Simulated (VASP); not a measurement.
Calculation: PBE GGA, VASP's PBE PAW potentials (set 64) (plane waves; VASP 6.6.1).

The input files of a VASP run:

**INCAR**
```
SYSTEM  =  HgSe
PREC  =  Normal
ISMEAR  =  0   # Gaussian
NSW  =  20   # most ionic steps
EDIFFG  =  -0.03   # ionic stop
LREAL  =  .FALSE.
LMAXMIX  =  6   # l cut-off of mixed one-centre charges
ISIF  =  2   # forces and stress, cell fixed
EDIFF  =  1E-5   # SCF stop (eV)
LASPH  =  .TRUE.
LWAVE  =  .FALSE.
IBRION  =  2
ALGO  =  Fast   # Davidson, then RMM-DIIS
ENCUT  =  400
LCHARG  =  .FALSE.
NELMIN  =  4
SIGMA  =  0.05
GGA  =  PE   # PBE
NELM  =  100   # most electronic steps
```

File KPOINTS:
```
Automatic mesh
0
Gamma
8 8 8
0 0 0
```

### POSCAR
```
HgSe
1.0
  0.0000000000   3.1352233808   3.1352233808
  3.1352233808   0.0000000000   3.1352233808
  3.1352233808   3.1352233808   0.0000000000
Hg Se
1 1
Direct
  0.0000000000   0.0000000000   0.0000000000
  0.7500000000   0.7500000000   0.7500000000
```

POTCAR, in this order: Hg Se (PBE.64 set). Program: vasp_std.

Output

**OUTCAR**
```
 ion  position               nearest neighbor table
   1  0.000  0.000  0.000-   2 2.72   2 2.72   2 2.72   2 2.72
   2  0.750  0.750  0.750-   1 2.72   1 2.72   1 2.72   1 2.72
  LATTYP: Found a face centered cubic cell.
 ALAT       =     6.2704467616
 Subroutine PRICEL returns:
 Original cell was already a primitive cell.
 Subroutine GETGRP returns: Found 24 space group operations
The static configuration has the point symmetry T_d .
The dynamic configuration has the point symmetry T_d .
 Subroutine INISYM returns: Found 24 space group operations
 Subroutine IBZKPT returns following result:
 Found     29 irreducible k-points:

 Following reciprocal coordinates:
            Coordinates               Weight
  0.000000  0.000000  0.000000      1.000000
  0.125000  0.000000  0.000000      8.000000
  0.250000  0.000000  0.000000      8.000000
  0.375000  0.000000  0.000000      8.000000
  0.500000  0.000000  0.000000      4.000000
  0.125000  0.125000  0.000000      6.000000
  0.250000  0.125000  0.000000     24.000000
  0.375000  0.125000  0.000000     24.000000
  0.500000  0.125000  0.000000     24.000000
...
```

File OSZICAR:
```
       N       E                     dE             d eps       ncg     rms          rms(c)
DAV:   1     0.967489522883E+02    0.96749E+02   -0.74810E+03   770   0.989E+02
DAV:   2    -0.394450646869E+00   -0.97143E+02   -0.92971E+02   864   0.255E+02
DAV:   3    -0.437275771948E+01   -0.39783E+01   -0.39641E+01   899   0.533E+01
DAV:   4    -0.439299654239E+01   -0.20239E-01   -0.20236E-01   829   0.385E+00
DAV:   5    -0.439311460807E+01   -0.11807E-03   -0.11806E-03   879   0.280E-01    0.676E+00
RMM:   6    -0.409885059352E+01    0.29426E+00   -0.60090E-01   754   0.579E+00    0.558E+00
RMM:   7    -0.408947336834E+01    0.93772E-02   -0.11335E-01   754   0.200E+00    0.216E+00
RMM:   8    -0.408791531061E+01    0.15581E-02   -0.48773E-03   754   0.677E-01    0.625E-01
RMM:   9    -0.408799695865E+01   -0.81648E-04   -0.10985E-03   754   0.314E-01    0.130E-01
RMM:  10    -0.408800636202E+01   -0.94034E-05   -0.18133E-04   754   0.132E-01    0.655E-02
RMM:  11    -0.408801464513E+01   -0.82831E-05   -0.43760E-05   682   0.745E-02
   1 F= -.40880146E+01 E0= -.40879392E+01  d E =-.408801E+01
```

**OUTCAR**
```
------------------------ aborting loop because EDIFF is reached ----------------------------------------
  FORCE on cell =-STRESS in cart. coord.  units (eV):
  Direction    XX          YY          ZZ          XY          YZ          ZX
  --------------------------------------------------------------------------------------
  Total       -0.0147841     -0.0147841     -0.0147841     -0.0000000      0.0000000     -0.0000000
  in kB       -0.3842992     -0.3842992     -0.3842992     -0.0000000      0.0000000     -0.0000000
  external PRESSURE =      -0.3842992 kB  Pullay stress =       0.0000000 kB
  volume of cell :       61.64
      direct lattice vectors                 reciprocal lattice vectors
     0.000000000  3.135223381  3.135223381    -0.159478270  0.159478270  0.159478270
     3.135223381  0.000000000  3.135223381     0.159478270 -0.159478270  0.159478270
     3.135223381  3.135223381  0.000000000     0.159478270  0.159478270 -0.159478270
  FREE ENERGIE OF THE ION-ELECTRON SYSTEM (eV)
  ---------------------------------------------------
  free  energy   TOTEN  =        -4.0880146451 eV

  energy  without entropy=       -4.0878638485  energy(sigma->0) =       -4.08793925

 reached required accuracy - stopping structural energy minimisation
```
(Selected blocks of OUTCAR.)

The compound is HgSe in the zinc blende structure. It was relaxed first, which changed the volume by +10 %.
